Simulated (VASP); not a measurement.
# MnFe3 (P1) in VASP: single point with PBE

Aim: the single point of MnFe3 with PBE.

All numbers are computed with VASP 6.6.1; they aren't measurements. Logs are shortened: lines on timing, memory, paths and dates and some standing lists are left out, and cuts for length are marked.

## (1) The cell of the first run

The typed cell holds 4 atoms: a = 3.528 Å, b = 3.475 Å, c = 3.375 Å, α = 89.38°, β = 91.36°, γ = 91.82°.

## (2) Single point, PBE

File INCAR:

```
SYSTEM = MnFe3
PREC = Accurate
ENCUT = 600
EDIFF = 1E-6
ISMEAR = -1
SIGMA = 0.15
LREAL = .FALSE.
LASPH = .TRUE.
NELM = 120
ALGO = Normal
ISIF = 2
LWAVE = .FALSE.
LCHARG = .TRUE.
GGA = PE
LELF = .TRUE.
LVHAR = .TRUE.
NBANDS = 26
GGA_COMPAT = .FALSE.
```

File KPOINTS:

```
Automatic mesh
0
Gamma
  2 2 2
  0.5 0.5 0.5
```

File POSCAR:

```
MnFe3
1.0
    3.5272000000     -0.0555360000     -0.0408550000
   -0.0555360000      3.4748490000      0.0181750000
   -0.0408550000      0.0181750000      3.3746540000
Mn Fe
1 3
Direct
    0.4815360000      0.8730130000      0.4741060000
    0.4656460000      1.4226280000      0.8715330000
    0.9436270000      0.8753090000      0.9288790000
    0.9661830000      1.3564560000      0.4533350000
```

Potentials or basis: VASP PAW PBE potentials, release 64 (Mn_pv, Fe).

Command:

```bash
> cat potpaw_PBE.64/Mn_pv/POTCAR potpaw_PBE.64/Fe/POTCAR > POTCAR
> mpirun -np 1 vasp_std > vasp.out
```

OUTCAR:

```text
SYSTEM = MnFe3
   PREC = Accurate
   ENCUT = 600
   EDIFF = 1E-6
   ISMEAR = -1
   LREAL = .FALSE.
   LASPH = .TRUE.
   NELM = 120
   ISIF = 2
   GGA = PE

 ion  position               nearest neighbor table
   1  0.482  0.873  0.474-   2 2.05   3 2.21   2 2.35   4 2.36   3 2.47   3 2.49   4 2.51   4 2.51
                             4 2.52   2 2.58   3 2.61   2 2.78
   2  0.466  0.423  0.872-   1 2.05   4 2.24   3 2.28   4 2.31   1 2.35   3 2.47   1 2.58   3 2.58
                             3 2.61   4 2.62   4 2.67   1 2.78
   3  0.944  0.875  0.929-   1 2.21   2 2.28   4 2.31   4 2.43   4 2.45   1 2.47   2 2.47   1 2.49
                             4 2.51   2 2.58   1 2.61   2 2.61
   4  0.966  0.356  0.453-   2 2.24   2 2.31   3 2.31   1 2.36   3 2.43   3 2.45   1 2.51   1 2.51
                             3 2.51   1 2.52   2 2.62   2 2.67

  LATTYP: Found a triclinic cell.
 ALAT       =     3.5278737532
 B/A-ratio  =     0.9851090305
 C/A-ratio  =     0.9566527801
 COS(alpha) =     0.0108071919
 COS(beta)  =     0.0237674403
 COS(gamma) =     0.0317773638

  Lattice vectors:

 A1 = (   3.5272000000,  -0.0555360000,  -0.0408550000)
 A2 = (   0.0555360000,  -3.4748490000,  -0.0181750000)
 A3 = (   0.0408550000,  -0.0181750000,  -3.3746540000)

Analysis of symmetry for initial positions (statically):
=====================================================================
 Subroutine PRICEL returns:
 Original cell was already a primitive cell.

 Routine SETGRP: Setting up the symmetry group for a
 triclinic supercell.

 Subroutine GETGRP returns: Found  1 space group operations
 (whereof  1 operations were pure point group operations)
 out of a pool of  2 trial point group operations.

The static configuration has the point symmetry C_1 .

Analysis of symmetry for dynamics (positions and initial velocities):
=====================================================================
 Subroutine PRICEL returns:
 Original cell was already a primitive cell.

 Routine SETGRP: Setting up the symmetry group for a
 triclinic supercell.

 Subroutine GETGRP returns: Found  1 space group operations
 (whereof  1 operations were pure point group operations)
 out of a pool of  2 trial point group operations.

The dynamic configuration has the point symmetry C_1 .

 Subroutine INISYM returns: Found  1 space group operations
 (whereof  1 operations are pure point group operations),
 and found     1 'primitive' translations

----------------------------------------------------------------------------------------

                                     Primitive cell

  volume of cell :      41.3441

  direct lattice vectors                    reciprocal lattice vectors
     3.527200000 -0.055536000 -0.040855000     0.283621580  0.004515086  0.003409327
    -0.055536000  3.474849000  0.018175000     0.004515086  0.287862274 -0.001495689
    -0.040855000  0.018175000  3.374654000     0.003409327 -0.001495689  0.296376005

  length of vectors
     3.527873753  3.475340293  3.374950234     0.283678005  0.287901566  0.296399388

  position of ions in fractional coordinates (direct lattice)
     0.481536000  0.873013000  0.474106000
     0.465646000  0.422628000  0.871533000
     0.943627000  0.875309000  0.928879000
     0.966183000  0.356456000  0.453335000

  ion indices of the primitive-cell ions
   primitive index   ion index
                 1           1
                 2           2
                 3           3
                 4           4

----------------------------------------------------------------------------------------

 KPOINTS: Automatic mesh

Automatic generation of k-mesh.
 Grid dimensions read from file:
 generate k-points for:    2    2    2

 Generating k-lattice:

  Cartesian coordinates                     Fractional coordinates (reciprocal lattice)
     0.141810790  0.002257543  0.001704663     0.500000000 -0.000000000  0.000000000
     0.002257543  0.143931137 -0.000747845    -0.000000000  0.500000000  0.000000000
     0.001704663 -0.000747845  0.148188003     0.000000000  0.000000000  0.500000000

  Length of vectors
     0.141839002  0.143950783  0.148199694

  Shift w.r.t. Gamma in fractional coordinates (k-lattice)
     0.500000000  0.500000000  0.500000000

 Subroutine IBZKPT returns following result:
 ===========================================

 Found      4 irreducible k-points:

 Following reciprocal coordinates:
            Coordinates               Weight
  0.250000  0.250000  0.250000      2.000000
 -0.250000  0.250000  0.250000      2.000000
  0.250000 -0.250000  0.250000      2.000000
 -0.250000 -0.250000  0.250000      2.000000
   k-points           NKPTS =      4   k-points in BZ     NKDIM =      4   number of bands    NBANDS=     26
   number of dos      NEDOS =    301   number of ions     NIONS =      4
   total plane-waves  NPLWV =  21952
   dimension x,y,z NGX =    28 NGY =   28 NGZ =   28
   dimension x,y,z NGXF=    56 NGYF=   56 NGZF=   56
   ions per type =               1   3
   NGX,Y,Z   is equivalent  to a cutoff of  13.19, 13.39, 13.79 a.u.
   NGXF,Y,Z  is equivalent  to a cutoff of  26.39, 26.79, 27.58 a.u.
 SYSTEM =  MnFe3
   PREC   = accura    normal or accurate (medium, high low for compatibility)
   ISTART =      0    job   : 0-new  1-cont  2-samecut
   ICHARG =      2    charge: 1-file 2-atom 10-const
   ISPIN  =      1    spin polarized calculation?
   LNONCOLLINEAR =      F non collinear calculations
   LSORBIT =      F    spin-orbit coupling
   LASPH  =      T    aspherical Exc in radial PAW
   ENCUT  =  600.0 eV  44.10 Ry    6.64 a.u.   7.05  6.94  6.74*2*pi/ulx,y,z
   NELM   =    120;   NELMIN=  2; NELMDL= -5     # of ELM steps
   EDIFF  = 0.1E-05   stopping-criterion for ELM
   LREAL  =      F    real-space projection
[... 7 lines left out ...]
   TEBEG  =    0.0;   TEEND  =   0.0 temperature during run
   PSTRESS=    0.0 pullay stress
   NELECT =      37.0000    total number of electrons
   NUPDOWN=      -1.0000    fix difference up-down
   EMIN   =  10.00;   EMAX   =-10.00  energy-range for DOS
   EFERMI =   0.00;   METHOD = LEGACY
   ISMEAR =    -1;   SIGMA  =   0.15  broadening in eV -4-tet -1-fermi 0-gaus
   EFERMI_NEDOS =   21; number of points for ismear=-14 and -15
   IALGO  =     38    algorithm
   IMIX   =      4    mixing-type and parameters
     AMIX     =   0.40;   BMIX     =  1.00
     AMIX_MAG =   1.60;   BMIX_MAG =  1.00
  volume/ion in A,a.u.               =      10.34        69.75
  Fermi-wavevector in a.u.,A,eV,Ry     =   1.577626  2.981282 33.863611  2.488905
  Thomas-Fermi vector in A             =   2.678280
   LORBIT       =      0    0 simple, 1 ext, 2 COOP (PROOUT), +10 PAW based schemes
   GGA     = PE    functional components
   LHFCALC =     F    Hartree Fock is set to
   AEXX    =    0.0000 exact exchange contribution
   IVDW    =     0    specifies the selected vdW correction
   LEPSILON=     F    determine dielectric tensor
   LRPA    =     F    only Hartree local field effects (RPA)
 non-spin polarized calculation
  energy-cutoff  :      600.00
  volume of cell :       41.34
 maximum number of plane-waves:      1395
   NGX = 15   NGY = 13   NGZ = 13

 number of electron      37.0000016 magnetization

 Free energy of the ion-electron system (eV)
  ---------------------------------------------------
  ext. energy  EPLUGINS =         0.00000000
  ---------------------------------------------------
  free energy    TOTEN  =       -33.17788604 eV

  energy without entropy =      -32.66593071  energy(sigma->0) =      -32.92190838

 E-fermi :   7.7776     XC(G=0): -13.7936

 val. band max:        7.7348087099   @ k =   0.2500   0.2500   0.2500
 cond. band min:       7.8001480828   @ k =  -0.2500   0.2500   0.2500
 fundamental gap:      0.0653393730
 Fermi energy:         7.7776219905

 k-point     1 :       0.2500    0.2500    0.2500
  band No.  band energies     occupation
      1     -40.3523      2.00000
      2     -40.2440      2.00000
      3     -40.2283      2.00000
      4       1.5421      2.00000
      5       3.5139      2.00000
      6       3.8581      2.00000
[... 18 lines left out ...]
     25      11.6868      0.00000
     26      12.0066      0.00000

 k-point     2 :      -0.2500    0.2500    0.2500
  band No.  band energies     occupation
      1     -40.3516      2.00000
      2     -40.2450      2.00000
      3     -40.2255      2.00000
      4       1.3896      2.00000
      5       3.4068      2.00000
      6       3.7574      2.00000
[... 18 lines left out ...]
     25      11.8968      0.00000
     26      12.0625      0.00000

 k-point     3 :       0.2500   -0.2500    0.2500
  band No.  band energies     occupation
      1     -40.3553      2.00000
      2     -40.2439      2.00000
      3     -40.2254      2.00000
      4       1.4666      2.00000
      5       3.6628      2.00000
      6       3.7827      2.00000
[... 18 lines left out ...]
     25      11.8668      0.00000
     26      12.0951      0.00000

 k-point     4 :      -0.2500   -0.2500    0.2500
  band No.  band energies     occupation
      1     -40.3547      2.00000
      2     -40.2444      2.00000
      3     -40.2254      2.00000
      4       1.4926      2.00000
      5       3.6503      2.00000
      6       3.7946      2.00000
[... 18 lines left out ...]
     25      11.7793      0.00000
     26      11.9637      0.00000

------------------------ aborting loop because EDIFF is reached ----------------------------------------

  FORCE on cell =-STRESS in cart. coord.  units (eV):
  Direction    XX          YY          ZZ          XY          YZ          ZX
  --------------------------------------------------------------------------------------
  -------------------------------------------------------------------------------------
  Total        3.2412867      3.9927364      2.1118261      2.3328039     -2.6409914      1.7300950
  in kB      125.6071442    154.7275108     81.8380098     90.4013933   -102.3443531     67.0450706
  external PRESSURE =     120.7242216 kB  Pullay stress =       0.0000000 kB

 VOLUME and BASIS-vectors are now :
 -----------------------------------------------------------------------------
  energy-cutoff  :      600.00
  volume of cell :       41.34
      direct lattice vectors                 reciprocal lattice vectors
     3.527200000 -0.055536000 -0.040855000     0.283621580  0.004515086  0.003409327
    -0.055536000  3.474849000  0.018175000     0.004515086  0.287862274 -0.001495689
    -0.040855000  0.018175000  3.374654000     0.003409327 -0.001495689  0.296376005

 POSITION                                       TOTAL-FORCE (eV/Angst)
 -----------------------------------------------------------------------------------
      1.63062      3.01546      1.59614        -1.076092      1.460923     -2.484134
      1.58335      1.45855      2.92978        -0.330331     -2.836111      3.058125
      3.24180      3.00604      3.11200         1.540817      0.592522      1.037525
      3.36960      1.19321      1.49685        -0.134394      0.782665     -1.611517
 -----------------------------------------------------------------------------------
    total drift:                                0.000149      0.000339      0.000109

  FREE ENERGIE OF THE ION-ELECTRON SYSTEM (eV)
  ---------------------------------------------------
  free  energy   TOTEN  =       -33.1778860441 eV

  energy  without entropy=      -32.6659307122  energy(sigma->0) =      -32.92190838
```

It took 12 s on 1 thread of Intel Xeon 6975P-C (Granite Rapids), shared host; peak memory 0.14 GiB.

Results:

| Item | Value |
| --- | --- |
| Free energy | -33.1779 eV |
| Pressure | 12.1 GPa |
| Largest force | 4.184 eV/Å |
| Band gap on the k mesh | zero (an odd number of electrons rules out a gap without spin polarisation) |

Forces in eV/Å, atoms in the order of the input:
```
Mn  -1.076  1.461 -2.484
Fe  -0.330 -2.836  3.058
Fe   1.541  0.593  1.038
Fe  -0.134  0.783 -1.612
```

Levels at points of the mesh, in eV from the Fermi level:
```
           k point  band 16  band 17  band 18  band 19  band 20  band 21  band 22  band 23
(0.25, 0.25, 0.25)    -0.74    -0.50    -0.16    -0.04     0.43     0.70     0.92     1.31
```

Caveat: the k points lie up to 0.93 Å⁻¹ apart, too coarse for converged energies and pressures of a metal; the run has no spin polarisation; forces of over 1 eV/Å act on the atoms, so gaps and moduli don't describe the material at rest.
